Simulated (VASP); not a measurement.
Consider the following.

```xyz
6
Lattice="3.1877 0.0000 0.0000 -1.5938 2.7606 0.0000 0.0000 0.0000 24.9536" Properties=species:S:1:pos:R:3 pbc="T T T"
W      0.0000     1.8404    15.9503
W      1.5938     0.9202     9.0033
S      0.0000     1.8404     7.4330
S      1.5938     0.9202    17.5206
S      1.5938     0.9202    14.3790
S      0.0000     1.8404    10.5746
```

Level of theory: PBE GGA, VASP's PBE PAW potentials (set 64) (plane waves; VASP). Numerical set-up: 400 eV cut-off, Gaussian smearing of 0.050 eV, potentials W_sv S.

The cell holds a wide vacuum, so values per volume refer to the whole cell. Unless said otherwise, spin-orbit coupling is left out, though it shifts the bands of the heavy elements here.

Give the energies of bands 17 to 30 at the high-symmetry points, in eV from the valence-band maximum.

```csv
band,Γ,M,K,A,L,H
17,-2.99,-4.61,-4.63,-2.99,-4.61,-4.63
18,-2.99,-4.51,-4.60,-2.99,-4.51,-4.60
19,-2.51,-3.55,-4.06,-2.51,-3.55,-4.06
20,-2.02,-3.54,-4.06,-2.02,-3.54,-4.06
21,-1.77,-2.30,-3.39,-1.77,-2.30,-3.39
22,-1.77,-2.28,-3.39,-1.77,-2.28,-3.39
23,-1.76,-1.44,-2.54,-1.76,-1.44,-2.54
24,-1.76,-1.42,-2.54,-1.76,-1.42,-2.54
25,-0.32,-1.09,-0.17,-0.32,-1.09,-0.17
26,0.00,-1.07,-0.14,0.00,-1.07,-0.14
27,2.72,2.68,1.66,2.72,2.68,1.66
28,2.73,2.69,1.66,2.72,2.69,1.66
29,2.74,3.10,3.07,2.74,3.10,3.07
30,2.77,3.15,3.30,2.77,3.15,3.30
```

The gap is indirect, 1.66 eV, from the valence maximum at Γ to the conduction minimum at K.

The cell is a sheet with vacuum, built from a database entry that may be metastable or hypothetical.
